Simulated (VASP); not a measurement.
# Ga2GeO5 (R-3m) in VASP: notebook

One crystal, Ga2GeO5, is run at these levels: PBE; tasks: relaxation of cell and atoms.

Everything below comes from runs of VASP 6.6.1. Logs are shortened: lines on timing, memory, paths and dates and some standing lists are left out, and cuts for length are marked.

## 1. The crystal as given

Symmetry: R-3m, No. 166, trigonal system. The conventional cell has a = 4.384 Å, b = 4.384 Å, c = 20.698 Å, α = 90.00°, β = 90.00°, γ = 120.00°. Around Ga (site symmetry 3m) lie 1 Ge at 1.83 Å. Ge (site symmetry -3m) is surrounded by 2 Ga at 1.83 Å. O (site symmetry -3m) has 8 O at 2.74 to 2.80 Å and 6 Ga at 3.01 Å as nearest neighbours. Around O (site symmetry 3m) lie 3 Ge at 2.61 Å and 3 Ga at 2.79 Å and 4 O at 2.80 to 2.84 Å. O (site symmetry 3m) has 4 Ga at 2.60 to 2.66 Å and 3 O at 2.74 Å as nearest neighbours.

The cell was built by a generator and needn't be a form met in nature.

## 2. Relaxation of cell and atoms, PBE

Input file INCAR:

```
SYSTEM = Ga2GeO5
ALGO = Fast
EDIFF = 1E-4
EDIFFG = -0.08
ENCUT = 520
GGA = PE
IBRION = 2
ISIF = 3
ISMEAR = 0
LASPH = .True.
LCHARG = .False.
LREAL = .False.
LWAVE = .False.
NELM = 60
NSW = 24
PREC = Normal
SIGMA = 0.15
```

Input file KPOINTS:

```
k-points
0
Gamma
  4 4 4
  0 0 0
```

Input file POSCAR:

```
Ga2GeO5
1.0
    2.1918973500      1.2654925300      6.8992998900
   -2.1918973500      1.2654925300      6.8992998900
    0.0000000000     -2.5309850500      6.8992998900
Ga Ge O
2 1 5
Direct
    0.0882779200      0.0882779200      0.0882779200
    0.9117220800      0.9117220800      0.9117220800
    0.0000000000      0.0000000000      0.0000000000
    0.5000000000      0.5000000000      0.5000000000
    0.3646733800      0.3646733800      0.3646733800
    0.6353266200      0.6353266200      0.6353266200
    0.2167892500      0.2167892500      0.2167892500
    0.7832107500      0.7832107500      0.7832107500
```

Potentials or basis: VASP PAW PBE potentials, release 64 (Ga_d, Ge_d, O).

Started as:

```sh
$ cat potpaw_PBE.64/Ga_d/POTCAR potpaw_PBE.64/Ge_d/POTCAR potpaw_PBE.64/O/POTCAR > POTCAR
$ mpirun -np 1 vasp_std > vasp.out
```

OUTCAR:

```text
SYSTEM = Ga2GeO5
   EDIFF = 1E-4
   EDIFFG = -0.08
   ENCUT = 520
   GGA = PE
   IBRION = 2
   ISIF = 3
   ISMEAR = 0
   LASPH = .True.
   LREAL = .False.
   NELM = 60
   NSW = 24
   PREC = Normal

 ion  position               nearest neighbor table
   1  0.088  0.088  0.088-   3 1.83
   2  0.912  0.912  0.912-   3 1.83
   3  0.000  0.000  0.000-   1 1.83   2 1.83
   4  0.500  0.500  0.500-
   5  0.365  0.365  0.365-
   6  0.635  0.635  0.635-
   7  0.217  0.217  0.217-
   8  0.783  0.783  0.783-

  LATTYP: Found a trigonal (rhomboedric) cell.
 ALAT       =     7.3488927267
 COS(alpha) =     0.8220792487

  Lattice vectors:

 A1 = (   2.1918973500,   1.2654925300,   6.8992998900)
 A2 = (  -2.1918973500,   1.2654925300,   6.8992998900)
 A3 = (   0.0000000000,  -2.5309850500,   6.8992998900)

Analysis of symmetry for initial positions (statically):
=====================================================================
 Subroutine PRICEL returns:
 Original cell was already a primitive cell.

 Routine SETGRP: Setting up the symmetry group for a
 trigonal (rhombohedral) supercell.

 Subroutine GETGRP returns: Found 12 space group operations
 (whereof 12 operations were pure point group operations)
 out of a pool of 12 trial point group operations.

The static configuration has the point symmetry D_3d.

Analysis of symmetry for dynamics (positions and initial velocities):
=====================================================================
 Subroutine PRICEL returns:
 Original cell was already a primitive cell.

 Routine SETGRP: Setting up the symmetry group for a
 trigonal (rhombohedral) supercell.

 Subroutine GETGRP returns: Found 12 space group operations
 (whereof 12 operations were pure point group operations)
 out of a pool of 12 trial point group operations.

The dynamic configuration has the point symmetry D_3d.

 Subroutine INISYM returns: Found 12 space group operations
 (whereof 12 operations are pure point group operations),
 and found     1 'primitive' translations

----------------------------------------------------------------------------------------

                                     Primitive cell

  volume of cell :     114.8249

  direct lattice vectors                    reciprocal lattice vectors
     2.191897350  1.265492530  6.899299890     0.228112872  0.131701028  0.048314081
    -2.191897350  1.265492530  6.899299890    -0.228112872  0.131701028  0.048314081
     0.000000000 -2.530985050  6.899299890     0.000000000 -0.263402056  0.048314081

  length of vectors
     7.348892727  7.348892727  7.348892726     0.267796366  0.267796366  0.267796366

  position of ions in fractional coordinates (direct lattice)
     0.088277920  0.088277920  0.088277920
     0.911722080  0.911722080  0.911722080
     0.000000000  0.000000000  0.000000000
     0.500000000  0.500000000  0.500000000
     0.364673380  0.364673380  0.364673380
     0.635326620  0.635326620  0.635326620
     0.216789250  0.216789250  0.216789250
     0.783210750  0.783210750  0.783210750

  ion indices of the primitive-cell ions
   primitive index   ion index
                 1           1
                 2           2
                 3           3
                 4           4
                 5           5
                 6           6
                 7           7
                 8           8

----------------------------------------------------------------------------------------

 KPOINTS: k-points

Automatic generation of k-mesh.
 Grid dimensions read from file:
 generate k-points for:    4    4    4

 Generating k-lattice:

  Cartesian coordinates                     Fractional coordinates (reciprocal lattice)
     0.057028218  0.032925257  0.012078520     0.250000000 -0.000000000  0.000000000
    -0.057028218  0.032925257  0.012078520    -0.000000000  0.250000000  0.000000000
     0.000000000 -0.065850514  0.012078520    -0.000000000 -0.000000000  0.250000000

  Length of vectors
     0.066949091  0.066949091  0.066949091

  Shift w.r.t. Gamma in fractional coordinates (k-lattice)
     0.000000000  0.000000000  0.000000000

 Subroutine IBZKPT returns following result:
 ===========================================

 Found     13 irreducible k-points:

 Following reciprocal coordinates:
            Coordinates               Weight
  0.000000  0.000000  0.000000      1.000000
  0.250000 -0.000000  0.000000      6.000000
  0.500000 -0.000000  0.000000      3.000000
  0.250000  0.250000  0.000000      6.000000
  0.500000  0.250000  0.000000     12.000000
 -0.250000  0.250000  0.000000      6.000000
  0.500000  0.500000  0.000000      3.000000
  0.250000  0.250000  0.250000      2.000000
  0.500000  0.250000  0.250000      6.000000
 -0.250000  0.250000  0.250000      6.000000
  0.500000  0.500000  0.250000      6.000000
 -0.250000  0.500000  0.250000      6.000000
  0.500000  0.500000  0.500000      1.000000
   k-points           NKPTS =     13   k-points in BZ     NKDIM =     13   number of bands    NBANDS=     42
   number of dos      NEDOS =    301   number of ions     NIONS =      8
   total plane-waves  NPLWV =  74088
   dimension x,y,z NGX =    42 NGY =   42 NGZ =   42
   dimension x,y,z NGXF=    84 NGYF=   84 NGZF=   84
   ions per type =               2   1   5
   NGX,Y,Z   is equivalent  to a cutoff of   9.50,  9.50,  9.50 a.u.
   NGXF,Y,Z  is equivalent  to a cutoff of  19.00, 19.00, 19.00 a.u.
 SYSTEM =  Ga2GeO5
   PREC   = normal    normal or accurate (medium, high low for compatibility)
   ISTART =      0    job   : 0-new  1-cont  2-samecut
   ICHARG =      2    charge: 1-file 2-atom 10-const
   ISPIN  =      1    spin polarized calculation?
   LNONCOLLINEAR =      F non collinear calculations
   LSORBIT =      F    spin-orbit coupling
   LASPH  =      T    aspherical Exc in radial PAW
   ENCUT  =  520.0 eV  38.22 Ry    6.18 a.u.  13.66 13.66 13.66*2*pi/ulx,y,z
   NELM   =     60;   NELMIN=  2; NELMDL= -5     # of ELM steps
   EDIFF  = 0.1E-03   stopping-criterion for ELM
   LREAL  =      F    real-space projection
   EDIFFG = -.8E-01   stopping-criterion for IOM
   NSW    =     24    number of steps for IOM
   IBRION =      2    ionic relax: 0-MD 1-quasi-New 2-CG
   NFREE  =      1    steps in history (QN), initial steepest desc. (CG)
   ISIF   =      3    stress and relaxation
   ISYM   =      2    0-nonsym 1-usesym 2-fastsym
   POTIM  = 0.5000    time-step for ionic-motion
   TEBEG  =    0.0;   TEEND  =   0.0 temperature during run
   PSTRESS=    0.0 pullay stress
   NELECT =      70.0000    total number of electrons
   NUPDOWN=      -1.0000    fix difference up-down
   EMIN   =  10.00;   EMAX   =-10.00  energy-range for DOS
   EFERMI =   0.00;   METHOD = LEGACY
   ISMEAR =     0;   SIGMA  =   0.15  broadening in eV -4-tet -1-fermi 0-gaus
   EFERMI_NEDOS =   21; number of points for ismear=-14 and -15
   IALGO  =     68    algorithm
   IMIX   =      4    mixing-type and parameters
     AMIX     =   0.40;   BMIX     =  1.00
     AMIX_MAG =   1.60;   BMIX_MAG =  1.00
  volume/ion in A,a.u.               =      14.35        96.86
  Fermi-wavevector in a.u.,A,eV,Ry     =   1.388126  2.623177 26.216973  1.926893
  Thomas-Fermi vector in A             =   2.512282
   LORBIT       =      0    0 simple, 1 ext, 2 COOP (PROOUT), +10 PAW based schemes
   GGA     = PE    functional components
   LHFCALC =     F    Hartree Fock is set to
   AEXX    =    0.0000 exact exchange contribution
   IVDW    =     0    specifies the selected vdW correction
   LEPSILON=     F    determine dielectric tensor
   LRPA    =     F    only Hartree local field effects (RPA)
 conjugate gradient relaxation of ions
 non-spin polarized calculation
 RMM-DIIS sequential band-by-band and
 Gauss-broadening in eV      SIGMA  =   0.15
  energy-cutoff  :      520.00
  volume of cell :      114.82
 maximum number of plane-waves:      3122
   NGX = 27   NGY = 27   NGZ = 27

--------------------------------------- Ionic step        1  -------------------------------------------

 number of electron      70.0000000 magnetization

 Free energy of the ion-electron system (eV)
  ---------------------------------------------------
  ext. energy  EPLUGINS =         0.00000000
  ---------------------------------------------------
  free energy    TOTEN  =       -23.14806500 eV

  energy without entropy =      -22.96509842  energy(sigma->0) =      -23.05658171

------------------------ aborting loop because EDIFF is reached ----------------------------------------

  FORCE on cell =-STRESS in cart. coord.  units (eV):
  Direction    XX          YY          ZZ          XY          YZ          ZX
  --------------------------------------------------------------------------------------
  -------------------------------------------------------------------------------------
  Total      -20.2026459    -20.2026460     50.8455600      0.0000000      0.0000000      0.0000000
  in kB     -281.8920097   -281.8920104    709.4594016      0.0000000      0.0000003      0.0000000
  external PRESSURE =      48.5584605 kB  Pullay stress =       0.0000000 kB
[... 29 lines left out ...]
--------------------------------------- Ionic step        2  -------------------------------------------

 number of electron      70.0000088 magnetization

------------------------ aborting loop EDIFF was not reached (unconverged)  ----------------------------

  FORCE on cell =-STRESS in cart. coord.  units (eV):
  Direction    XX          YY          ZZ          XY          YZ          ZX
  --------------------------------------------------------------------------------------
  -------------------------------------------------------------------------------------
  Total      -23.6366659    -23.6366660    -10.7468162      0.0000000     -0.0000000      0.0000000
  in kB     -327.3063052   -327.3063058   -148.8154348      0.0000000     -0.0000001      0.0000000
  external PRESSURE =    -267.8093486 kB  Pullay stress =       0.0000000 kB
[... 1252 lines left out ...]
     41       7.9492      0.00000
     42       8.0188      0.00000

[... ionic steps 4 to 15 ...]

--------------------------------------- Ionic step       16  -------------------------------------------

 number of electron      69.9999812 magnetization

------------------------ aborting loop because EDIFF is reached ----------------------------------------
[... 79 lines left out ...]
--------------------------------------- Ionic step       18  -------------------------------------------

 number of electron      69.9999848 magnetization

 Free energy of the ion-electron system (eV)
  ---------------------------------------------------
  ext. energy  EPLUGINS =         0.00000000
  ---------------------------------------------------
  free energy    TOTEN  =       -45.78381160 eV

  energy without entropy =      -45.78381128  energy(sigma->0) =      -45.78381144

 E-fermi :   6.1931     XC(G=0): -12.1844

 val. band max:        5.7427471352   @ k =   0.0000   0.0000   0.0000
 cond. band min:       6.6434485631   @ k =   0.0000   0.0000   0.0000
 fundamental gap:      0.9007014279
 Fermi energy:         6.1930951642
[... 618 lines left out ...]
  FREE ENERGIE OF THE ION-ELECTRON SYSTEM (eV)
  ---------------------------------------------------
  free  energy   TOTEN  =       -45.7838115993 eV

  energy  without entropy=      -45.7838112774  energy(sigma->0) =      -45.78381144

 reached required accuracy - stopping structural energy minimisation
```

Wall time 23 min (1 thread of Intel Xeon Platinum 8488C (Sapphire Rapids), shared host); peak memory 0.33 GiB.

Results:

- Free energy: -45.7838 eV
- Relaxed volume: 9.63 Å³/atom
- Relaxed cell: a = 9.763 Å, b = 9.763 Å, c = 9.763 Å, α = 17.93°, β = 17.93°, γ = 17.93°
- Space group after relaxing (to 0.05 Å): R-3m (No. 166)
- Energy gained by relaxing: 2829.5 meV/atom
- Ionic steps: 18
- Pressure after relaxing: -0.3 GPa
- Largest force after relaxing: 0.071 eV/Å
- Band gap on the k mesh: 0.90 eV, direct

Forces on the atoms (eV/Å):
```
Ga   0.000  0.000  0.068
Ga   0.000  0.000 -0.068
Ge   0.000  0.000  0.000
O    0.000  0.000  0.000
O    0.000  0.000  0.008
O    0.000  0.000 -0.008
O    0.000  0.000  0.071
O    0.000  0.000 -0.071
```

Stress tensor (GPa, compression positive):
```
-0.09  0.00  0.00
 0.00 -0.09  0.00
 0.00  0.00 -0.71
```

The path:
```csv
step,energy change (eV),largest force (eV/Å),pressure (GPa),volume (Å³)
1,0.0000,19.3689,4.86,114.82
2,-10.2704,1.1549,-26.78,115.70
3,-14.5647,0.8325,-25.20,115.39
4,-15.4566,1.2508,-24.97,114.65
5,-16.4812,8.0369,34.48,80.77
6,-17.8757,4.6206,-1.93,92.90
7,-19.5564,2.4773,6.00,84.94
8,-19.8388,3.9845,16.42,80.39
9,-21.0214,3.6212,-0.69,83.24
10,-21.2237,2.5911,-8.66,84.94
11,-22.0592,2.3766,-7.41,82.04
12,-21.9013,3.0419,5.02,73.72
13,-22.5985,0.4322,-3.07,78.19
14,-22.6118,0.4729,-2.35,77.63
15,-22.6120,0.4779,-1.97,77.49
16,-22.6283,0.0876,2.62,76.14
17,-22.6308,0.2123,1.40,76.50
18,-22.6357,0.0713,-0.29,77.02
```

Final structure:
```yaml
crystal:
  lattice:
    - [1.52154, 0.87846, 9.60360]
    - [-1.52154, 0.87846, 9.60360]
    - [0.00000, -1.75692, 9.60360]
  atoms:
    - { symbol: Ga, position: [0.12052, 0.12052, 0.12052] }
    - { symbol: Ga, position: [0.87948, 0.87948, 0.87948] }
    - { symbol: Ge, position: [0.00000, 0.00000, 0.00000] }
    - { symbol: O, position: [0.50000, 0.50000, 0.50000] }
    - { symbol: O, position: [0.36439, 0.36439, 0.36439] }
    - { symbol: O, position: [0.63561, 0.63561, 0.63561] }
    - { symbol: O, position: [0.23627, 0.23627, 0.23627] }
    - { symbol: O, position: [0.76373, 0.76373, 0.76373] }
```

Caveat: the k mesh is coarse (spacing up to 0.42 Å⁻¹), so the values aren't converged; the volume moved by over 15 % at a fixed basis, so the end points are rough; the relaxation stopped at a loose force limit of 0.08 eV/Å, so its end isn't a converged minimum. A hybrid or GW would open this gap; PBE tends to underestimate it.

## 3. Relaxation of cell and atoms, PBE

This run uses another cell than the first one, of 14.21 Å³/atom, 0.990 times its volume.

INCAR is that of step 2.

KPOINTS is that of step 2.

Input file POSCAR:

```
Ga2GeO5
1.0
   -3.5114269100      3.5114269100      2.3041777900
    3.5114269100     -3.5114269100      2.3041777900
    3.5114269100      3.5114269100     -2.3041777900
Ga Ge O
2 1 5
Direct
    0.7500000000      0.2500000000      0.5000000000
    0.2500000000      0.7500000000      0.5000000000
    0.0000000000      0.0000000000      0.0000000000
    0.9472290200      0.6903150000      0.6375440100
    0.3096850000      0.9472290200      0.2569140200
    0.6903150000      0.0527709800      0.7430859800
    0.0527709800      0.3096850000      0.3624559900
    0.5000000000      0.5000000000      0.0000000000
```

Potentials or basis: VASP PAW PBE potentials, release 64 (Ga_d, Ge_d, O).

Started as:

```sh
$ cat potpaw_PBE.64/Ga_d/POTCAR potpaw_PBE.64/Ge_d/POTCAR potpaw_PBE.64/O/POTCAR > POTCAR
$ mpirun -np 1 vasp_std > vasp.out
```

Wall time 3.6 min (1 thread of Intel Xeon Platinum 8488C (Sapphire Rapids), shared host); peak memory 0.21 GiB.

The run converged. Its results:

| Quantity | Value |
| --- | --- |
| Free energy | -44.2329 eV |
| Relaxed volume | 12.84 Å³/atom |
| Relaxed cell | a = 5.166 Å, b = 5.166 Å, c = 5.166 Å, α = 103.97°, β = 103.97°, γ = 121.14° |
| Space group after relaxing (to 0.05 Å) | I4/m (No. 87) |
| Energy gained by relaxing | 250.5 meV/atom |
| Ionic steps | 8 |
| Pressure after relaxing | -0.5 GPa |
| Largest force after relaxing | 0.060 eV/Å |
| Band gap on the k mesh | none (metal or under the smearing width) |

Forces in eV/Å, atoms in the order of the input:
```
Ga   0.000  0.000  0.000
Ga   0.000  0.000  0.000
Ge   0.000  0.000  0.000
O    0.028  0.054  0.000
O    0.054 -0.028  0.000
O   -0.054  0.028  0.000
O   -0.028 -0.054  0.000
O    0.000  0.000  0.000
```

Stress tensor (GPa, compression positive):
```
-0.86  0.00  0.00
 0.00 -0.86  0.00
 0.00  0.00  0.20
```

The path:
```csv
step,energy change (eV),largest force (eV/Å),pressure (GPa),volume (Å³)
1,0.0000,2.6697,4.38,113.64
2,-0.9943,1.1080,-12.33,119.65
3,-1.0559,0.5733,-9.64,118.35
4,-1.9218,0.4943,-4.63,106.48
5,-1.9691,0.6889,-2.33,103.86
6,-1.9708,0.6693,2.16,101.77
7,-2.0044,0.0571,-0.72,102.78
8,-2.0044,0.0604,-0.51,102.74
```

Final structure:
```
Ga Ge O
1.0
    -3.18130    3.18130    2.53793
     3.18130   -3.18130    2.53793
     3.18130    3.18130   -2.53793
Ga Ge O
2 1 5
Direct
  0.75000 0.25000 0.50000
  0.25000 0.75000 0.50000
  0.00000 0.00000 0.00000
  0.94943 0.70739 0.65682
  0.29261 0.94943 0.24205
  0.70739 0.05057 0.75795
  0.05057 0.29261 0.34318
  0.50000 0.50000 0.00000
```

Levels at points of the mesh, in eV from the Fermi level:
| k point | band 33 | band 34 | band 35 | band 36 | band 37 | band 38 |
| --- | --- | --- | --- | --- | --- | --- |
| (0.00, 0.00, 0.00) | -1.86 | -1.14 | -0.30 | -0.30 | 3.97 | 5.48 |
| (0.50, 0.00, 0.00) | -1.83 | -0.29 | -0.18 | 2.01 | 2.60 | 3.69 |
| (0.50, 0.50, 0.00) | -1.85 | -0.61 | -0.25 | 1.38 | 2.65 | 4.96 |
| (0.50, 0.50, 0.50) | -2.22 | -0.26 | -0.26 | 0.20 | 3.27 | 4.08 |

Caveat: the k mesh is coarse (spacing up to 0.41 Å⁻¹), so the values aren't converged; the relaxation stopped at a loose force limit of 0.08 eV/Å, so its end isn't a converged minimum.
